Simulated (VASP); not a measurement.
Given:

```
SrSe
1.0
    0.00000     3.12000     3.12000
    3.12000     0.00000     3.12000
    3.12000     3.12000     0.00000
Sr Se
1 1
Direct
  0.00000   0.00000   0.00000
  0.50000   0.50000   0.50000
```

All values below come from PBE GGA, VASP's PBE PAW potentials (set 64) (plane waves; VASP). Numerical set-up: 400 eV cut-off, 7×7×7 Γ-centred mesh, Gaussian smearing of 0.050 eV, potentials Sr_sv Se.

Task: Give the stress tensor in GPa (positive for a compressed cell).

Result: 
```
1.28  0.00  0.00
0.00  1.28  0.00
0.00  0.00  1.28
```
The pressure is its mean diagonal, 1.28 GPa.

The compound is SrSe in the rock salt structure. The cell was not relaxed at this level.
